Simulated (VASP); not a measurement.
## Absorption of MgO (Periclase) from time-dependent hybrids

Which functionals bind an exciton in MgO (Periclase)? The cell is of the rock-salt type, one of the forms listed for this formula. The start is a cell from a database of measured crystal structures.

Method: LDA; plane waves and PAW (Mg, O), in the first sound run; inputs show where later runs differ, in VASP 6.6.1.

The database entry behind the starting cell differs from later determinations by our own check (about 0.1 % long), so it need not match the best structure at ambient conditions.

**1. The structure**

The structure is cubic, space group Fm-3m (No. 225). The conventional cell has a = 4.217 Å, b = 4.217 Å, c = 4.217 Å, α = 90.00°, β = 90.00°, γ = 90.00°. Mg has 6 O at 2.11 Å nearest. Nearest to O lie 6 Mg at 2.11 Å. Farther neighbours and most contacts between anions are not listed.

**2. Ground state at LDA**

The orbitals come from a self-consistent LDA run. EDIFF is tight for accurate orbitals, and a narrow smearing avoids fractional occupations.

INCAR

```
SYSTEM = MgO
PREC = Accurate
ENCUT = 420
EDIFF = 1E-08
NELM = 100
ISMEAR = 0
SIGMA = 0.01
LREAL = .FALSE.
ALGO = Normal
GGA = CA
NBANDS = 10
LORBIT = 11
LWAVE = .TRUE.
LCHARG = .FALSE.
KPAR = 8
```

POSCAR

```
MgO
1.0
    0.0000000000      2.1085000000      2.1085000000
    2.1085000000      0.0000000000      2.1085000000
    2.1085000000      2.1085000000      0.0000000000
Mg O
1 1
Direct
    0.0000000000      0.0000000000      0.0000000000
    0.5000000000      0.5000000000      0.5000000000
```

KPOINTS

```
Automatic mesh
0
Gamma
8 8 8
0 0 0
```

PAW data sets: Mg and O (PBE family, release 64).

On the command line:

```bash
$ mpirun -np 8 vasp_std
```

The log of the run:

```text
[banner, memory and clock lines left out]
running    8 mpi-ranks, on    1 nodes
 distrk:  each k-point on    1 cores,    8 groups
 distr:  one band on    1 cores,    1 groups

 POSCAR found type information on POSCAR MgO
 POSCAR found :  2 types and       2 ions
|                                                                             |
|           W    W    AA    RRRRR   N    N  II  N    N   GGGG   !!!           |
|           W    W   A  A   R    R  NN   N  II  NN   N  G    G  !!!           |
|           W    W  A    A  R    R  N N  N  II  N N  N  G       !!!           |
|           W WW W  AAAAAA  RRRRR   N  N N  II  N  N N  G  GGG   !            |
|           WW  WW  A    A  R   R   N   NN  II  N   NN  G    G                |
|           W    W  A    A  R    R  N    N  II  N    N   GGGG   !!!           |
|                                                                             |
|     For optimal performance we recommend to set                             |
|       NCORE = 2 up to number-of-cores-per-socket                            |
|     NCORE specifies how many cores store one orbital (NPAR=cpu/NCORE).      |
|     This setting can greatly improve the performance of VASP for DFT.       |
|     The default, NCORE=1 might be grossly inefficient on modern             |
|     multi-core architectures or massively parallel machines. Do your        |
|     Unfortunately you need to use the default for GW and RPA                |
|     calculations (for HF NCORE is supported but not extensively tested      |
|     yet).                                                                   |
|                                                                             |

|                                                                             |
|               ----> ADVICE to this user running VASP <----                  |
|                                                                             |
|     You enforced a specific xc type in the INCAR file but a different       |
|     [... a line on the potential file left out ...]
|     I HOPE YOU KNOW WHAT YOU ARE DOING!                                     |
|                                                                             |

 LDA part: xc-table for (Slater(with rela. corr.)+CA(PZ))
 , standard interpolation
 POSCAR, INCAR and KPOINTS ok, starting setup
 FFT: planning ... GRIDC
 FFT: planning ... GRID_SOFT
 FFT: planning ... GRID
 WAVECAR not read
 entering main loop
       N       E                     dE             d eps       ncg     rms          rms(c)
DAV:   1     0.181980719888E+01    0.18198E+01   -0.42320E+03   732   0.584E+02
DAV:   2    -0.144837174619E+02   -0.16304E+02   -0.16158E+02   652   0.112E+02
DAV:   3    -0.147101140306E+02   -0.22640E+00   -0.22630E+00   686   0.116E+01
DAV:   4    -0.147105942980E+02   -0.48027E-03   -0.48026E-03   648   0.611E-01
DAV:   5    -0.147105959675E+02   -0.16695E-05   -0.16694E-05   646   0.354E-02    0.655E+00
DAV:   6    -0.133724320125E+02    0.13382E+01   -0.78860E+00   590   0.162E+01    0.223E+00
DAV:   7    -0.133341880943E+02    0.38244E-01   -0.51525E-02   632   0.206E+00    0.128E+00
DAV:   8    -0.133110927649E+02    0.23095E-01   -0.27429E-02   596   0.179E+00    0.186E-01
DAV:   9    -0.133109326011E+02    0.16016E-03   -0.14204E-04   662   0.981E-02    0.133E-01
DAV:  10    -0.133108092779E+02    0.12332E-03   -0.29613E-04   612   0.154E-01    0.791E-03
DAV:  11    -0.133108090031E+02    0.27482E-06   -0.35915E-06   632   0.110E-02    0.289E-03
DAV:  12    -0.133108092448E+02   -0.24174E-06   -0.11283E-07   650   0.265E-03    0.635E-04
DAV:  13    -0.133108092581E+02   -0.13297E-07   -0.42755E-09   342   0.727E-04    0.382E-05
DAV:  14    -0.133108092600E+02   -0.18599E-08   -0.12313E-10   320   0.111E-04
   1 F= -.13310809E+02 E0= -.13310809E+02  d E =-.948069E-38
 writing wavefunctions
```

Wall time 3 s (8 MPI ranks of AMD EPYC 7R43, shared host); peak memory 0.71 GiB; 18 s of CPU time.

Lines that name or quote the potential files are left out of all logs, and their timing lines are given in words.

OUTCAR, selected parts (step 2):

```text
ion  position               nearest neighbor table
   1  0.000  0.000  0.000-   2 2.11   2 2.11   2 2.11   2 2.11   2 2.11   2 2.11
   2  0.500  0.500  0.500-   1 2.11   1 2.11   1 2.11   1 2.11   1 2.11   1 2.11

  LATTYP: Found a face centered cubic cell.
 ALAT       =     4.2170000000

 Subroutine GETGRP returns: Found 48 space group operations
 (whereof 48 operations were pure point group operations)

The static configuration has the point symmetry O_h .

 Found     29 irreducible k-points:

   k-points           NKPTS =     29   k-points in BZ     NKDIM =     29   number of bands    NBANDS=     10

   dimension x,y,z NGX =    20 NGY =   20 NGZ =   20
   dimension x,y,z NGXF=    40 NGYF=   40 NGZF=   40

   ENCUT  =  420.0 eV  30.87 Ry    5.56 a.u.   4.98  4.98  4.98*2*pi/ulx,y,z

   NELECT =       8.0000    total number of electrons

 k-points in reciprocal lattice and weights: Automatic mesh
   0.00000000  0.00000000  0.00000000       0.002
   0.12500000  0.00000000  0.00000000       0.016
   0.25000000  0.00000000  0.00000000       0.016
   0.37500000  0.00000000  0.00000000       0.016
   0.50000000  0.00000000  0.00000000       0.008
   0.12500000  0.12500000  0.00000000       0.012
   0.25000000  0.12500000  0.00000000       0.047
   0.37500000  0.12500000  0.00000000       0.047
   0.50000000  0.12500000  0.00000000       0.047
[...]
-0.37500000  0.50000000  0.12500000       0.023
  -0.25000000  0.50000000  0.25000000       0.012

 average (electrostatic) potential at core
       1 -34.4839       2 -69.5826

 E-fermi :   2.8805

 k-point     1 :       0.0000    0.0000    0.0000
  band No.  band energies     occupation
      1     -14.1835      2.00000
      2       2.7926      2.00000
      3       2.7926      2.00000
      4       2.7926      2.00000
      5       7.4363      0.00000
      6      18.3106      0.00000
      7      18.3106      0.00000
      8      18.3106      0.00000
      9      22.3122      0.00000
    ...

 k-point     2 :       0.1250    0.0000    0.0000
  band No.  band energies     occupation
      1     -14.0166      2.00000
      2       1.8245      2.00000
      3       2.6847      2.00000
      4       2.6848      2.00000
      5       8.3413      0.00000
      6      16.6614      0.00000
      7      18.6680      0.00000
      8      18.6680      0.00000
      9      22.9854      0.00000
    ...

 k-point     3 :       0.2500    0.0000    0.0000
  band No.  band energies     occupation
      1     -13.5754      2.00000
      2       0.1045      2.00000
      3       2.4435      2.00000
      4       2.4435      2.00000
      5       9.7578      0.00000
      6      15.1379      0.00000
      7      19.1533      0.00000
      8      19.1533      0.00000
      9      22.5946      0.00000
    ...

  Total       -1.1702222     -1.1702222     -1.1702222      0.0000000      0.0000000      0.0000000
  in kB     -100.0064685   -100.0064685   -100.0064685      0.0000000      0.0000000      0.0000000
  external PRESSURE =    -100.0064685 kB  Pullay stress =       0.0000000 kB

  energy-cutoff  :      420.00
  volume of cell :       18.75
      direct lattice vectors                 reciprocal lattice vectors
     0.000000000  2.108500000  2.108500000    -0.237135404  0.237135404  0.237135404
     2.108500000  0.000000000  2.108500000     0.237135404 -0.237135404  0.237135404
     2.108500000  2.108500000  0.000000000     0.237135404  0.237135404 -0.237135404

 POSITION                                       TOTAL-FORCE (eV/Angst)
 -----------------------------------------------------------------------------------
      0.00000      0.00000      0.00000        -0.000000      0.000000     -0.000000
      2.10850      2.10850      2.10850         0.000000     -0.000000      0.000000
 -----------------------------------------------------------------------------------
    total drift:                                0.000000      0.000000      0.000000

  FREE ENERGIE OF THE ION-ELECTRON SYSTEM (eV)
  ---------------------------------------------------
  free  energy   TOTEN  =       -13.3108092600 eV

  energy  without entropy=      -13.3108092600  energy(sigma->0) =      -13.31080926

 total charge
# of ion       s       p       d       tot
------------------------------------------
    1        0.151   0.183   0.082   0.416
    2        1.546   3.542   0.000   5.088
--------------------------------------------------
tot          1.698   3.725   0.082   5.504

[... 3 further parts left out ...]
```

The gap is read on the k-mesh alone, so it is an upper bound where the band edges lie off the mesh. The PAW data sets were made with PBE, though LDA sets exist; this is a small mismatch.

This step gave:

```yaml
free_energy_toten: -13.31 eV
fermi_energy: 2.881 eV
pressure: -10.00 GPa
gap_on_the_k_mesh: 4.644 eV
least_direct_gap_on_the_k_mesh: 4.644 eV
```

**3. Empty bands, functional LDA**

ALGO = Exact diagonalises the converged Hamiltonian in one step, and LOPTICS writes the k-derivatives of the orbitals (WAVEDER), which give the transition dipoles.

INCAR

```
SYSTEM = MgO
PREC = Accurate
ENCUT = 420
ISMEAR = 0
SIGMA = 0.01
LREAL = .FALSE.
GGA = CA
NBANDS = 24
ALGO = Exact
NELM = 1
LWAVE = .TRUE.
LCHARG = .FALSE.
LOPTICS = .TRUE.
NEDOS = 1000
CSHIFT = 0.1
```

POSCAR is that of step 2.

KPOINTS is that of step 2.

On the command line:

```bash
$ mpirun -np 8 vasp_std
```

The log of the run:

```text
[banner, memory and clock lines left out]
running    8 mpi-ranks, on    1 nodes
 distrk:  each k-point on    8 cores,    1 groups
 distr:  one band on    1 cores,    8 groups

 POSCAR found type information on POSCAR MgO
 POSCAR found :  2 types and       2 ions
 [... a notice as in an earlier step ...]

 [... a notice as in an earlier step ...]

 LDA part: xc-table for (Slater(with rela. corr.)+CA(PZ))
 , standard interpolation
 found WAVECAR, reading the header
  number of bands has changed, file:    10 present:    24
  trying to continue reading WAVECAR, but it might fail
 POSCAR, INCAR and KPOINTS ok, starting setup
 FFT: planning ... GRIDC
 FFT: planning ... GRID_SOFT
 FFT: planning ... GRID
 reading WAVECAR
 random initialization beyond band           10
 the WAVECAR file was read successfully
 initial charge from wavefunction
 entering main loop
       N       E                     dE             d eps       ncg     rms          rms(c)
DIA:   1    -0.133108092604E+02   -0.13311E+02    0.00000E+00     0   0.000E+00
   1 F= -.13310809E+02 E0= -.13310809E+02  d E =-.622059E-34
 writing wavefunctions
 optical routines
 imaginary and real dielectric function
 recalculating local potential from charge density
 direction            1
 direction            2
 direction            3
```

It took 4.4 s on 8 MPI ranks; peak memory 0.7 GiB; 28 s of CPU time.

OUTCAR, selected parts (step 3):

```text
The static configuration has the point symmetry O_h .

 Found     29 irreducible k-points:

   k-points           NKPTS =     29   k-points in BZ     NKDIM =     29   number of bands    NBANDS=     24

   NELECT =       8.0000    total number of electrons

 E-fermi :   2.8753

 k-point     2 :       0.1250    0.0000    0.0000
  band No.  band energies     occupation
      1     -14.0166      2.00000
      2       1.8245      2.00000
      3       2.6848      2.00000
      4       2.6848      2.00000
      5       8.3413      0.00000
      6      16.6614      0.00000
      7      18.6680      0.00000
      8      18.6680      0.00000
      9      22.9854      0.00000
    ...

 k-point     4 :       0.3750    0.0000    0.0000
  band No.  band energies     occupation
      1     -13.0740      2.00000
      2      -1.3269      2.00000
      3       2.2172      2.00000
      4       2.2172      2.00000
      5      10.4388      0.00000
      6      14.9571      0.00000
      7      18.9701      0.00000
      8      18.9701      0.00000
      9      23.6465      0.00000
    ...

  Total       -1.1702397     -1.1702397     -1.1702397     -0.0000000      0.0000000      0.0000000
  in kB     -100.0079643   -100.0079643   -100.0079643     -0.0000000      0.0000000      0.0000000
  external PRESSURE =    -100.0079643 kB  Pullay stress =       0.0000000 kB

 POSITION                                       TOTAL-FORCE (eV/Angst)
 -----------------------------------------------------------------------------------
      0.00000      0.00000      0.00000         0.000000     -0.000000     -0.000000
      2.10850      2.10850      2.10850        -0.000000      0.000000      0.000000
 -----------------------------------------------------------------------------------
    total drift:                                0.000000      0.000000      0.000000

  FREE ENERGIE OF THE ION-ELECTRON SYSTEM (eV)
  ---------------------------------------------------
  free  energy   TOTEN  =       -13.3108092604 eV

  energy  without entropy=      -13.3108092604  energy(sigma->0) =      -13.31080926

 plasma frequency squared (from intraband transitions) (eV^2)
  --------------------------------------------------------------------------------------
       0.000       0.000      -0.000
       0.000       0.000       0.000
      -0.000       0.000       0.000

[... 12 parts as in an earlier step ...]
```

WAVECAR now holds 24 bands for 8 electrons. Its independent-particle dielectric tensor has xx, yy, zz = 3.2, 3.2, 3.2 on this mesh, which isn't tested for convergence in mesh or bands and lacks local fields.

(Part 1 of 5 ends here.)

[Lines on the potential files, build, host, timing and source positions are cut from VASP's logs without a mark.]

[Logs are printed without paths, hosts, clocks, repeated set-up lines and the standing remarks that a program may print on its own settings, such as how far it seeks lower states.]

[Hosts, paths, dates, database ids (printed as entryN), source tags and the programs' standing remarks are cut or masked in the printed files.]

[Pressures printed for these runs are not shown converged in the cutoff: they can be off by several GPa and have the wrong sign.]

[In band tables of VASP the shares of atoms and orbitals are scaled to a sum of 1 inside the atoms' spheres.]
